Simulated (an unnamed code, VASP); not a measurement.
**Cross-check of Ga26PtN27 (Pt_Ga) between VASP and the unnamed code**

Aim: how closely do two programs agree when they are given the same cell, functional and k mesh? Of the first pair: The structure shown is the start of the unnamed-code relaxation below; VASP solves that cell, so the two are compared at the walk's first step.

Calculated with the unnamed code; plane waves, with VASP 6.6.1 beside it; r2SCAN.

**1. The starting structure**

The cell holds 54 atoms: 26 Ga, 27 N and 1 Pt. Its edges and angles: a = 9.542 Å, b = 9.542 Å, c = 9.542 Å, α = 60.0°, β = 60.0°, γ = 60.0°. It derives from GaN (GaN (F-43m)). Nearest the centre at fractional (0.333, 0.667, 0.667): Pt54 at 0.05 Å, N35 at 1.91 Å, N41 at 1.93 Å, N43 at 1.94 Å, N44 at 1.97 Å, Ga17 at 3.13 Å, Ga16 at 3.13 Å, Ga15 at 3.13 Å. The cell carries charge +1.

Structure file:

```xyz
54
Lattice="0.0000 6.7473 6.7473 6.7473 0.0000 6.7473 6.7473 6.7473 0.0000" Properties=species:S:1:pos:R:3 pbc="T T T"
Ga    6.7835    6.7535   13.4607
Ga    2.2768    2.2848    0.0214
Ga    4.5412   11.2350    6.7240
Ga    2.2124    0.0331    2.2411
Ga    4.5237    2.2860    2.2711
Ga    6.7152    4.5091    2.2124
Ga    4.5396    6.7445   11.2176
Ga    6.6976    2.2461    4.5032
Ga    9.0027    4.5460    4.4849
Ga   13.4465    8.9978    8.9827
Ga    8.9535    4.4917    9.0213
Ga    4.4930    6.6980    2.2555
Ga    2.2944    2.2550    4.5185
Ga    4.5376    4.4816    4.4723
Ga    6.7791    6.7637    4.5332
Ga   11.2043    8.9699    6.7573
Ga    6.7843    4.5293    6.7347
Ga    6.7138   11.2286    4.5313
Ga    2.2847    6.7548    4.5325
Ga    4.5061    8.9476    4.5057
Ga    8.9591   11.2656    6.7738
Ga    4.5271    6.7576    6.7078
Ga    6.7422    9.0328    6.7134
Ga   11.2203   11.2147    9.0267
Ga    6.7453    6.7273    9.0422
Ga    9.0296    9.0218    8.9690
N     1.0891    1.1166    1.0902
N     3.3355    3.3982    1.1036
N     5.5967    5.5969    1.1585
N     3.4046    1.0875    3.3606
N     5.6477    3.4153    3.3857
N     7.8948    5.5835    3.3945
N     5.6568    1.1040    5.6531
N     7.9024    3.3527    5.6563
N    10.0910    5.6213    5.6628
N     1.1212    3.3414    3.4117
N     3.3879    5.6540    3.3374
N     5.6421    7.8710    3.4197
N     3.3921    3.3354    5.5963
N     5.6305    5.5772    5.6036
N     7.8806    7.8896    5.6687
N     5.6256    3.4041    7.9114
N     7.9188    5.6082    7.8811
N    10.1176    7.8671    7.9215
N     1.1047    5.5842    5.5978
N     3.3935    7.8488    5.5831
N     5.6365   10.1686    5.6163
N     3.3315    5.5989    7.8843
N     5.5778    7.8503    7.8750
N     7.8272   10.1423    7.8648
N     5.6084    5.5806   10.1437
N     7.8996    7.9105   10.1057
N    10.1541   10.0885   10.1022
Pt    8.9949    6.7944    6.7641
```

**2. The unnamed code: relaxation, r2SCAN**

The unnamed code runs on its PAW soft_1 files.

The two programs are compared at the cell with which this relaxation starts, whose forces are those of its first step.

The input, input.yaml:

```yaml
crystal:
  lattice:
    - [0.0, 2.24909694, 2.24909694]
    - [2.24909694, 0.0, 2.24909694]
    - [2.24909694, 2.24909694, 0.0]
  atoms:
    - { symbol: Ga, position: [0.0, 0.0, 0.0] }
    - { symbol: "N", position: [0.25, 0.25, 0.25] }
  supercell: [3, 3, 3]
  defects: [{ substitution: { at: 34, symbol: Pt } }]
total_charge: 1
basis:
  ecutwfc: 500
  xc_grid: 2
hamiltonian:
  xc: r2scan
  pseudopotentials: { kind: paw, paw: { folder: soft_1 } }
kpoints:
  mp_grid: { grid: [2, 2, 2], shift: [0.5, 0.5, 0.5] }
scf:
  occupations: { method: fixed }
  max_iter: 60
output:
  forces: true
  charged_corrections: { epsilon: 6.0, static_epsilon: 10.56 }
relax:
  f_tol: 0.02
  max_steps: 80
  random_displacement: { amplitude: 0.05, seed: 154 }
checkpoint:
  write: "../qp1.relax.run"
  compress: false
  write_wavefunctions: true
  write_every: 100000
```

Started as:

```bash
$ dft run input.yaml --threads 4 --pin off --max-ram 15073MiB --backend cpu --events-out ev --progress --plain --runs-dir out
```

Numbers of over 12 decimals in the logs are rounded to 6 here.

Output:

```text
Engine: dft, x86_64-unknown-linux-gnu
Pseudopotentials: kind: paw
Pseudopotential: Ga, paw, valence charge 13, recommended cutoff 500 eV (meta_gga), soft_1/Ga.paw
Pseudopotential: N, paw, valence charge 5, recommended cutoff 500 eV (meta_gga), soft_1/N.paw
Pseudopotential: Pt, paw, valence charge 18, recommended cutoff 500 eV (meta_gga), soft_1/Pt.paw
Functional definition: r2SCAN
  parameter k0 = 0.174
  parameter k1 = 0.065
  parameter a1 = 4.9479
  exchange = r2scan_x(k0 = k0, k1 = k1, a1 = a1)
  correlation = r2scan_c
Crystal: 54 atoms, lattice volume = 614.353 Å³
Basis set: ecut = 500 eV, 15593 PW (Γ), exchange–correlation on 144×144×144 points (8 copies of the dense FFT grid, shifted against one another)
Bands: 299, of which v1, the nominal top of the filled ones, is band 245 counted from 1 (244 counted from 0)
Symmetry: 1 space group operations
k-points: 4 of 8 (time reversal used)
Non-local potential: Ga, projectors of the file, l = 0: 2, l = 1: 2, l = 2: 3, l = 3: 1
Non-local potential: N, projectors of the file, l = 0: 2, l = 1: 2, l = 2: 1
Non-local potential: Pt, projectors of the file, l = 0: 3, l = 1: 2, l = 2: 2, l = 3: 1
PAW form: soft (Blöchl's): semilocal exchange-correlation on the pseudo side does not see the compensation charge
PAW frozen core: Ga, regenerated for the run's functional (the file was generated under x = pbe(κ = 0.804, μ = 0.219515), c = pbe(β = 0.066725))
PAW frozen core: N, regenerated for the run's functional (the file was generated under x = pbe(κ = 0.804, μ = 0.219515), c = pbe(β = 0.066725))
PAW frozen core: Pt, regenerated for the run's functional (the file was generated under x = pbe(κ = 0.804, μ = 0.219515), c = pbe(β = 0.066725))
PAW one-centre angular grid: Ga, 590 points (default); XC on 160 Gauss nodes
PAW one-centre angular grid: N, 302 points (default); XC on 160 Gauss nodes
PAW one-centre angular grid: Pt, 590 points (default); XC on 160 Gauss nodes
Initial density: superposition of atomic densities (chi_scale 0.1, normalization cell, long waves kept (reshape's long-wave potential 0.19 eV rms))
Initial wavefunctions: pseudopotential atomic-orbital guess
Functional: x = r2scan, c = r2scan; τ floored in thin density (d = 2e-4 eV/Å³)
SCF iter   1: F=—  HF=-121536.420719 eV  |F-HF|=—  |Δ(HF+E_count)|=         —  Δρ=1.37e-1  dr2=1.44e2  dr2_τ=1.08e1  ethr=3.10e-3  ⟨swp⟩=5.0  Hψ=3174  notcnv=0  defer=202
preconditioner: auto → Resta (q_TF=auto, 2.627 Å⁻¹)  ε∞=4.4  [insulator: Δε(μ)=0.509 eV  Ē_g=17.799 eV  n_scr=168 (ndim 8)  ℏωp=32.9 eV  f_vac=0.000  ε∞_Penn≈4.4]
SCF iter   2: F=—  HF=-121514.809979 eV  |F-HF|=—  |Δ(HF+E_count)|=    2.16e1  Δρ=6.44e-2  dr2=2.21e1  dr2_τ=7.33e0  ethr=3.10e-3  ⟨swp⟩=4.0  Hψ=2662  notcnv=0  defer=208
SCF iter   3: F=—  HF=-121513.249294 eV  |F-HF|=—  |Δ(HF+E_count)|=    1.56e0  Δρ=3.31e-2  dr2=4.30e0  dr2_τ=4.87e-1  ethr=3.10e-3  ⟨swp⟩=3.0  Hψ=2304  notcnv=0  defer=208
SCF iter   4: F=—  HF=-121513.323011 eV  |F-HF|=—  |Δ(HF+E_count)|=   7.37e-2  Δρ=1.64e-2  dr2=1.59e0  dr2_τ=8.81e-2  ethr=8.78e-4  ⟨swp⟩=2.0  Hψ=1321  notcnv=0  defer=208
SCF iter   5: F=—  HF=-121513.062037 eV  |F-HF|=—  |Δ(HF+E_count)|=   2.61e-1  Δρ=3.87e-3  dr2=1.41e-1  dr2_τ=8.47e-3  ethr=3.25e-4  ⟨swp⟩=2.0  Hψ=1495  notcnv=0  defer=208
SCF iter   6: F=—  HF=-121513.064002 eV  |F-HF|=—  |Δ(HF+E_count)|=   1.97e-3  Δρ=1.86e-3  dr2=2.44e-2  dr2_τ=2.76e-3  ethr=2.88e-5  ⟨swp⟩=2.8  Hψ=1977  notcnv=0  defer=208
SCF iter   7: F=—  HF=-121513.064715 eV  |F-HF|=—  |Δ(HF+E_count)|=   7.13e-4  Δρ=8.30e-4  dr2=5.21e-3  dr2_τ=7.60e-4  ethr=4.99e-6  ⟨swp⟩=3.0  Hψ=1981  notcnv=0  defer=208
SCF iter   8: F=—  HF=-121513.064049 eV  |F-HF|=—  |Δ(HF+E_count)|=   6.66e-4  Δρ=2.01e-4  dr2=3.83e-4  dr2_τ=2.58e-5  ethr=1.06e-6  ⟨swp⟩=2.0  Hψ=2280  notcnv=0  defer=208
SCF iter   9: F=—  HF=-121513.064088 eV  |F-HF|=—  |Δ(HF+E_count)|=   3.89e-5  Δρ=7.21e-5  dr2=2.76e-5  dr2_τ=3.16e-6  ethr=7.81e-8  ⟨swp⟩=2.0  Hψ=1966  notcnv=0  defer=208
SCF iter  10: F=-121513.064100 eV  HF=-121513.064106 eV  |F-HF|=5.62e-6  |Δ(HF+E_count)|=   1.74e-5  Δρ=3.36e-5  dr2=6.95e-6  dr2_τ=8.42e-7  ethr=2.04e-9  ⟨swp⟩=4.0  Hψ=4152  notcnv=0
SCF 1 converged in 10 iterations: F = -121513.064100 eV  dr2 = 6.95e-6
  greatest PAW one-centre occupation: 1.000 electrons in one spin orbital (limit 2), on the Pt atom at site 34 (counted from 0), in its partial waves of l = 0
relax step   1: F+E_penalty+E_count = -121513.06410000 eV  Δ(F+E_penalty+E_count) = +0.000e0 eV  max|allowed force component| = 1.865e0 eV/Å  Δτ_max = 0.0000 Å  (10 SCF iters, dr2 threshold 1.00e-5 eV, accepted)
Initial density: handed on by an earlier stage of this run
Initial wavefunctions: those handed on with the density
iter 1 solved again at ethr=1.20e-4 eV; its pass at ethr=3.10e-3 eV (dr2=5.86e-1 eV) is discarded
[...]
k-point 3: bands = [... 241 lower, 9.2674, 9.2865, 9.4916, 10.5431, 10.8541, 10.9263, 13.5593, 14.0839, ... 50 higher]
--- Relaxed structure (8 steps of the walk, 8 accepted, 0 SCFs on fresh bases) ---
  F+E_penalty+E_count = -121514.95113175 eV   max|allowed force component| = 9.518e-3 eV/Å
  atoms:
    - { symbol: Ga, position: [-0.000405433, 0.00109676, 0.000274297] }
    - { symbol: N, position: [0.083427, 0.084032, 0.083144] }
    - { symbol: Ga, position: [-0.00034374, 0.00120512, 0.332744] }
    - { symbol: N, position: [0.083338, 0.084111, 0.416372] }
    - { symbol: Ga, position: [-0.00165657, 0.00595151, 0.664869] }
    - { symbol: N, position: [0.083125, 0.084290, 0.750073] }
    - { symbol: Ga, position: [-0.000291477, 0.333619, 0.000327704] }
    - { symbol: N, position: [0.083409, 0.417292, 0.083134] }
    - { symbol: Ga, position: [0.000284855, 0.334142, 0.333166] }
    - { symbol: N, position: [0.083487, 0.417407, 0.416595] }
    - { symbol: Ga, position: [0.000223378, 0.334231, 0.666424] }
    - { symbol: N, position: [0.083503, 0.417415, 0.750079] }
    - { symbol: Ga, position: [-0.00162442, 0.665813, 0.00498429] }
    - { symbol: N, position: [0.083079, 0.750919, 0.083478] }
    - { symbol: Ga, position: [0.000100314, 0.667257, 0.333389] }
    - { symbol: N, position: [0.083370, 0.750959, 0.416507] }
    - { symbol: Ga, position: [-0.00210875, 0.666032, 0.665067] }
    - { symbol: N, position: [0.069608, 0.755955, 0.754893] }
    - { symbol: Ga, position: [0.332558, 0.000763097, -4.880831531622887e-5] }
    - { symbol: N, position: [0.417188, 0.083424, 0.082582] }
    - { symbol: Ga, position: [0.331864, 0.00561478, 0.331481] }
    - { symbol: N, position: [0.416922, 0.084072, 0.416328] }
    - { symbol: Ga, position: [0.331593, 0.00472393, 0.664819] }
    - { symbol: N, position: [0.417113, 0.082777, 0.750206] }
    - { symbol: Ga, position: [0.331925, 0.332270, 0.00487711] }
    - { symbol: N, position: [0.416977, 0.417040, 0.083377] }
    - { symbol: Ga, position: [0.333334, 0.334029, 0.333309] }
    - { symbol: N, position: [0.417054, 0.417243, 0.416463] }
    - { symbol: Ga, position: [0.332110, 0.331750, 0.665020] }
    - { symbol: N, position: [0.422064, 0.403448, 0.754742] }
    - { symbol: Ga, position: [0.331525, 0.665510, 0.00411899] }
    - { symbol: N, position: [0.417097, 0.750991, 0.081973] }
    - { symbol: Ga, position: [0.331974, 0.665842, 0.330948] }
    - { symbol: N, position: [0.421778, 0.755510, 0.402655] }
    - { symbol: Pt, position: [0.331875, 0.665758, 0.665274] }
    - { symbol: N, position: [0.419542, 0.753657, 0.753210] }
    - { symbol: Ga, position: [0.666987, 0.000897011, 7.087378526010601e-5] }
    - { symbol: N, position: [0.750005, 0.083948, 0.083135] }
    - { symbol: Ga, position: [0.667116, 0.0010382, 0.332744] }
    - { symbol: N, position: [0.750060, 0.083968, 0.416523] }
    - { symbol: Ga, position: [0.666856, 0.000783632, 0.665647] }
    - { symbol: N, position: [0.749524, 0.083432, 0.750255] }
    - { symbol: Ga, position: [0.667152, 0.333526, 0.000263125] }
    - { symbol: N, position: [0.750119, 0.417308, 0.083145] }
    - { symbol: Ga, position: [0.667294, 0.333556, 0.332739] }
    - { symbol: N, position: [0.750268, 0.417186, 0.416333] }
    - { symbol: Ga, position: [0.672054, 0.332236, 0.664811] }
    - { symbol: N, position: [0.750264, 0.417106, 0.750061] }
    - { symbol: Ga, position: [0.666852, 0.666438, -2.559628804577052e-5] }
    - { symbol: N, position: [0.749541, 0.751064, 0.082599] }
    - { symbol: Ga, position: [0.671830, 0.665690, 0.331473] }
    - { symbol: N, position: [0.750145, 0.750856, 0.416344] }
    - { symbol: Ga, position: [0.670710, 0.665575, 0.664812] }
    - { symbol: N, position: [0.748884, 0.751005, 0.750202] }
```

Run time: 6.9 min. Hardware: 4 threads of Intel Xeon Platinum 8259CL at 2.50GHz (Skylake/Cascade Lake), shared host; peak memory 5.4 GiB.

**3. VASP: single point, r2SCAN, start cell, pair 1**

The same cell, functional and mesh now go to VASP, with its own data sets.

Lines of VASP's logs that name or quote its potential files are left out.

The input, INCAR:

```
SYSTEM = Ga26PtN27
PREC = Accurate
ENCUT = 580
EDIFF = 1E-06
NELM = 120
ISMEAR = 0
SIGMA = 0.01
LREAL = Auto
ALGO = Normal
METAGGA = R2SCAN
LASPH = .TRUE.
NELECT = 482
NBANDS = 279
LORBIT = 11
LWAVE = .FALSE.
LCHARG = .FALSE.
ISIF = 2
ISYM = 0
GGA_COMPAT = .FALSE.
LMIXTAU = .TRUE.
```

The input, POSCAR:

```
Ga26PtN27
1.0
    0.0000000000      6.7472908298      6.7472908298
    6.7472908298      0.0000000000      6.7472908298
    6.7472908298      6.7472908298      0.0000000000
Ga N Pt
26 27 1
Direct
    0.9952594307      0.9997142557      0.0056538248
    0.0021809494      0.0009954366      0.3364420709
    0.9943134955      0.0022304508      0.6708061968
    0.0045750955      0.3275764386      0.0003246488
    0.0024798842      0.3341198055      0.3363267654
    0.0004690031      0.3274209688      0.6678195166
    0.9946617093      0.6678745757      0.0049311644
    0.0038251649      0.6635821121      0.3290583667
    0.0020884679      0.6626052756      0.6716600209
    0.3359829978      0.9953210850      0.9975547223
    0.3378776842      0.9991491400      0.3278315780
    0.3305419251      0.0037409830      0.6621498336
    0.3319124011      0.3377603778      0.0022901784
    0.3272653507      0.3355686834      0.3369455323
    0.3347826642      0.3370663956      0.6676426307
    0.3351679299      0.6663203964      0.9942398363
    0.3319610132      0.6661721887      0.3393186329
    0.6703491244      0.0012227871      0.9938172963
    0.6671262013      0.0046204470      0.3339910131
    0.6630180339      0.0047607997      0.6630842827
    0.6728879953      0.3310402733      0.9967640346
    0.6623621410      0.3317847202      0.3391630890
    0.6672326143      0.3277445060      0.6714958069
    0.6685007529      0.6693246392      0.9936069156
    0.6687275847      0.6713935436      0.3283137715
    0.6640627495      0.6652177316      0.6730417607
    0.0828250944      0.0787484953      0.0826654748
    0.0864271327      0.0771296233      0.4172166387
    0.0858704648      0.0858325237      0.7436381692
    0.0773270359      0.4207358289      0.0838523215
    0.0854610413      0.4163230207      0.4207080400
    0.0802662155      0.4228179238      0.7472509526
    0.0815327239      0.7562931744      0.0820812403
    0.0820056544      0.7563042899      0.4148934840
    0.0884071126      0.7508593638      0.7447062275
    0.4173490622      0.0882961051      0.0778757746
    0.4152395488      0.0793817865      0.4227321857
    0.4185829648      0.0882480117      0.7479548647
    0.4105084648      0.4189081324      0.0838260888
    0.4112978927      0.4192029914      0.4152860119
    0.4207341245      0.4194044056      0.7485618491
    0.4216454532      0.7508810021      0.0828712611
    0.4127961978      0.7552411966      0.4183816989
    0.4202429644      0.7537848343      0.7457253032
    0.7467643128      0.0828796348      0.0808518580
    0.7438789325      0.0835756920      0.4193722446
    0.7520370217      0.0803443210      0.7550244429
    0.7522783778      0.4162317989      0.0775210397
    0.7519705506      0.4151675199      0.4114977507
    0.7543712919      0.4112503181      0.7488015009
    0.7496296110      0.7537494868      0.0774599781
    0.7496840032      0.7480578691      0.4227197363
    0.7437545122      0.7534720421      0.7514389298
    0.3381749887      0.6643164069      0.6688007252
```

The input, KPOINTS:

```
Points of the shifted mesh
8
Reciprocal
 0.2500000000  0.2500000000  0.2500000000 1
 0.2500000000  0.2500000000  0.7500000000 1
 0.2500000000  0.7500000000  0.2500000000 1
 0.2500000000  0.7500000000  0.7500000000 1
 0.7500000000  0.2500000000  0.2500000000 1
 0.7500000000  0.2500000000  0.7500000000 1
 0.7500000000  0.7500000000  0.2500000000 1
 0.7500000000  0.7500000000  0.7500000000 1
```

PAW data sets: Ga_d, N and Pt (PBE family, release 64).

Started as:

```bash
$ export OMP_NUM_THREADS=3
$ mpirun -np 1 vasp_std
```

Output:

```text
[banner, memory and clock lines left out]
running    1 mpi-ranks, on    1 nodes
[...]
Offloading initialized ...    1 GPUs detected
[...]
|                                                                             |
|               ----> ADVICE to this user running VASP <----                  |
|                                                                             |
|     You enforced a specific xc type in the INCAR file but a different       |
|     [... a line on the potential file left out ...]
|     I HOPE YOU KNOW WHAT YOU ARE DOING!                                     |
|                                                                             |

 LDA part: xc-table for (None), standard interpolation
 POSCAR, INCAR and KPOINTS ok, starting setup
[...]
entering main loop
       N       E                     dE             d eps       ncg     rms          rms(c)
DAV:   1     0.972740570391E+04    0.97274E+04   -0.18585E+05  4560   0.352E+03
DAV:   2     0.193928755780E+04   -0.77881E+04   -0.74319E+04  4464   0.104E+03
DAV:   3    -0.365478590129E+03   -0.23048E+04   -0.21751E+04  5232   0.358E+02
DAV:   4    -0.719119120670E+03   -0.35364E+03   -0.34069E+03  4832   0.137E+02
DAV:   5    -0.766811593573E+03   -0.47692E+02   -0.47097E+02  7576   0.493E+01BRMIX: very serious problems
 the old and the new charge density differ
 old charge density:   483.00000 new  482.00000
    0.499E+01
DAV:   6    -0.629013289828E+03    0.13780E+03   -0.26005E+02  6656   0.643E+01    0.636E+01
DAV:   7    -0.628590468022E+03    0.42282E+00   -0.62477E+01  5304   0.226E+01    0.133E+01
DAV:   8    -0.629407882045E+03   -0.81741E+00   -0.95381E+00  5872   0.197E+01    0.848E+00
DAV:   9    -0.629593520910E+03   -0.18564E+00   -0.16770E+00  5480   0.112E+01    0.363E+00
[...]
DAV:  19    -0.629648670014E+03    0.20524E-04   -0.65953E-06  4816   0.330E-02    0.840E-03
DAV:  20    -0.629648667065E+03    0.29487E-05   -0.15254E-05  4800   0.183E-02    0.658E-03
DAV:  21    -0.629648666283E+03    0.78231E-06   -0.11862E-06  2792   0.123E-02
   1 F= -.62964867E+03 E0= -.62964867E+03  d E =-.172778E-16
```

OUTCAR, selected parts (step 3):

```text
  Total        3.5793857      5.2816167      4.6513557     -1.7044912     -0.1427261      3.4615205
  in kB        9.3347092     13.7739715     12.1303085     -4.4451564     -0.3722166      9.0273277
  external PRESSURE =      11.7463298 kB  Pullay stress =       0.0000000 kB

 POSITION                                       TOTAL-FORCE (eV/Angst)
 -----------------------------------------------------------------------------------
      6.78351      6.75345     13.46067        -0.335667     -0.664428      0.550724
      2.27679      2.28479      0.02143        -0.390065     -0.997855     -0.471375
      4.54117     11.23505      6.72397        -0.877598      0.048765      1.003473
      2.21244      0.03306      2.24112         0.365057     -0.523339     -0.143655
      4.52370      2.28603      2.27114        -0.570034     -0.260882     -0.487680
      6.71518      4.50914      2.21237         0.780659     -0.013064      0.927952
      4.53962      6.74454     11.21762        -0.334928      0.236333      0.475466
      6.69763      2.24606      4.50319         1.383786      0.279675      0.108360
      9.00268      4.54598      4.48488        -0.159935     -1.805946      0.145397
     13.44651      8.99777      8.98270         0.762746     -0.206740      0.243054
      8.95352      4.49173      9.02131         1.063875     -0.533439      0.517834
      4.49296      6.69798      2.25550         0.810648      0.519561      0.428427
      2.29442      2.25496      4.51848        -0.070787     -0.235441     -0.993774
      4.53765      4.48162      4.47233        -0.969753      0.426391      0.276776
[...]
-----------------------------------------------------------------------------------
    total drift:                               -0.036091     -0.067715     -0.007653

  FREE ENERGIE OF THE ION-ELECTRON SYSTEM (eV)
  ---------------------------------------------------
  free  energy   TOTEN  =      -629.6486662828 eV

  energy  without entropy=     -629.6486662828  energy(sigma->0) =     -629.64866628

[... 2 further parts left out ...]
```

The cell is charged against a uniform background.

The run ends at a pressure of 1.17 GPa, with forces up to 2.7 eV/Å.

**4. Differences**

Known differences besides the potentials themselves: VASP keeps PBE cores, the unnamed code makes them for the functional; fixed occupations in the unnamed code, narrow Gaussian smearing in VASP; the cutoff is 500 eV in the unnamed code and 580 eV in VASP (PREC = Accurate, projectors in real space). Total energies have different zeros and are not compared.

Forces on 7 of the 54 atoms, those with the largest forces and the largest differences (eV/Å; atoms numbered as in POSCAR):

| atom | unnamed code x, y, z | VASP x, y, z |
| --- | --- | --- |
| Ga9 | -0.161, -1.788, 0.149 | -0.160, -1.806, 0.145 |
| Ga26 | -1.370, 0.423, 0.871 | -1.391, 0.429, 0.885 |
| N35 | 1.865, -0.812, -1.463 | 1.905, -0.818, -1.483 |
| N41 | -1.157, 1.623, -1.787 | -1.184, 1.655, -1.827 |
| N43 | -1.694, -0.508, 1.177 | -1.725, -0.512, 1.198 |
| N44 | 1.431, 1.176, 0.648 | 1.477, 1.186, 0.676 |
| N47 | -0.736, -1.368, 0.030 | -0.755, -1.392, 0.022 |

The forces differ by 16 meV/Å r.m.s., which is 2.1 % of the r.m.s. force of 0.736 eV/Å (both taken over all components). The cell carries a charge of +1 e against a uniform background, so its pressure also hangs on how the neutralising background is counted, and in a defect's cell a gap may be the spacing between its levels.

(Part 1 of 2 ends here.)

[Lines on the potential files, build, host, timing and source positions are cut from VASP's logs without a mark.]

[Logs are printed without paths, hosts, clocks, repeated set-up lines and the standing remarks that a program may print on its own settings, such as how far it seeks lower states.]

[Hosts, paths, dates, database ids (printed as entryN), source tags and the programs' standing remarks are cut or masked in the printed files.]

[VASP runs that did not converge can be left out without a line of their own.]
